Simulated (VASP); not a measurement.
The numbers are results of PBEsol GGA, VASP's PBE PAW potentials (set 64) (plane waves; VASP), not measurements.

A VASP calculation is set up with these files.

KPOINTS:
```
K-points
0
gamma
 10 10 6
```

### POSCAR
```
HfS2
1
    1.7267177624    -2.9907623520     0.0000000000
    1.7267177624     2.9907623520    -0.0000000000
    0.0000000000    -0.0000000000     5.2954516758
Hf S
1 2
Direct
  0.0000000000   0.0000000000   1.0000000000
  0.3333330000   0.6666670000   0.2788652638
  0.6666670000   0.3333330000   0.7211347362
```

### INCAR
```
! general
SYSTEM  = HfS2
PREC    = Accurate
ENCUT   = 500   ! plane-wave cut-off (eV)
LREAL   = .FALSE.   ! projection in real space or not
LASPH   = .TRUE.   ! aspherical one-centre terms

! electronic loop
EDIFF   = 1E-6   ! SCF stop (eV)
NELM    = 100
ALGO    = Normal   ! blocked Davidson
LMAXMIX = 6   ! l cut-off of mixed one-centre charges

! smearing
ISMEAR  = 1   ! Methfessel-Paxton
SIGMA   = 0.1   ! width (eV)

! functional
GGA     = PS   ! PBEsol

! ions
IBRION  = 2
NSW     = 40   ! most ionic steps
ISIF    = 3   ! ions, shape and volume
EDIFFG  = -0.02
PSTRESS = 100

! output
LWAVE   = .FALSE.
LCHARG  = .FALSE.
```

POTCAR, in this order: Hf_pv S (PBE.64 set). Program: vasp_std.

The run wrote:

### OSZICAR
```
       N       E                     dE             d eps       ncg     rms          rms(c)
DAV:   1     0.903955458216E+02    0.90396E+02   -0.11223E+04  2168   0.130E+03
DAV:   2    -0.203064198937E+02   -0.11070E+03   -0.10889E+03  2811   0.265E+02
DAV:   3    -0.250917637115E+02   -0.47853E+01   -0.47617E+01  2951   0.487E+01
DAV:   4    -0.251422787516E+02   -0.50515E-01   -0.50501E-01  2840   0.587E+00
DAV:   5    -0.251431379475E+02   -0.85920E-03   -0.85907E-03  3052   0.703E-01    0.600E+01
DAV:   6    -0.239194761642E+02    0.12237E+01   -0.39180E+00  2636   0.103E+01    0.416E+01
DAV:   7    -0.238614676195E+02    0.58009E-01   -0.16164E+00  2979   0.815E+00    0.356E+00
DAV:   8    -0.238066267435E+02    0.54841E-01   -0.25184E-01  2650   0.344E+00    0.205E+00
DAV:   9    -0.238020999384E+02    0.45268E-02   -0.38381E-02  3024   0.120E+00    0.549E-01
DAV:  10    -0.238022385224E+02   -0.13858E-03   -0.22647E-03  2769   0.318E-01    0.295E-01
DAV:  11    -0.238022947445E+02   -0.56222E-04   -0.60636E-04  2986   0.159E-01    0.341E-01
DAV:  12    -0.238022390620E+02    0.55683E-04   -0.21902E-04  2818   0.926E-02    0.493E-02
DAV:  13    -0.238022394941E+02   -0.43216E-06   -0.13195E-05  2993   0.252E-02    0.901E-03
DAV:  14    -0.238022395019E+02   -0.78041E-08   -0.33101E-07  2018   0.418E-03
   1 F= -.20388537E+02 E0= -.20388666E+02  d E =-.203885E+02
```

**OUTCAR**
```
------------------------ aborting loop because EDIFF is reached ----------------------------------------
  FORCE on cell =-STRESS in cart. coord.  units (eV):
  Direction    XX          YY          ZZ          XY          YZ          ZX
  --------------------------------------------------------------------------------------
  Total        3.3778866      3.3778854      3.4508767     -0.0000000      0.0000000      0.0000000
  in kB       98.9508171     98.9507812    101.0889658     -0.0000000      0.0000000      0.0000000
  external PRESSURE =      -0.3364786 kB  Pullay stress =     100.0000000 kB
  volume of cell :       54.69
      direct lattice vectors                 reciprocal lattice vectors
     1.726717762 -2.990762352  0.000000000     0.289566721 -0.167181454  0.000000000
     1.726717762  2.990762352  0.000000000     0.289566721  0.167181454  0.000000000
     0.000000000  0.000000000  5.295451676     0.000000000  0.000000000  0.188841304
  FREE ENERGIE OF THE ION-ELECTRON SYSTEM (eV)
  ---------------------------------------------------
  free  energy   TOTEN  =       -23.8022395019 eV

  energy  without entropy=      -23.8026273085  energy(sigma->0) =      -23.80236877
  enthalpy is  TOTEN    =       -20.3885368930 eV   P V=        3.4137026090

 reached required accuracy - stopping structural energy minimisation
```
(Selected blocks of OUTCAR.)

Without a dispersion term in the relaxation, distances and binding between the weakly bound layers, chains or molecules are unreliable, and so is what depends on them.

The compound is HfS2 in the 1T layered structure. It was relaxed first under an external pressure of 10 GPa.
